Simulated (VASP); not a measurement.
A 71-atom supercell of GaN (wurtzite) holds Ge on the Ga site with a neighbouring N vacancy in charge state +1. Its atoms are relaxed with PBE for each of two spin states, and HSE06 energies are then computed at these fixed positions, with the total moment held at 1 and at 3 μB. Calculation: HSE06 screened hybrid, VASP's PBE PAW potentials (set 64) (plane waves; VASP). Run with PREC = Normal, LREAL = Auto, ISYM = 0, NELECT = 283.0, EDIFF = 1E-5, 400 eV cut-off, 1×1×1 Γ-centred mesh, Gaussian smearing of 0.050 eV, potentials Ga N Ge.

The cell is charged, with a uniform compensating background. The supercell is sampled at Γ alone, which is coarse: total energies, pressure and levels can be off, energies of defects by several tenths of an eV.

Which spin state lies lower, and by how much?

The state with 1 μB lies lower, by 2.91 eV.

The cell is a supercell with a defect, built from GaN (wurtzite). The cell's shape comes from a PBE relaxation.
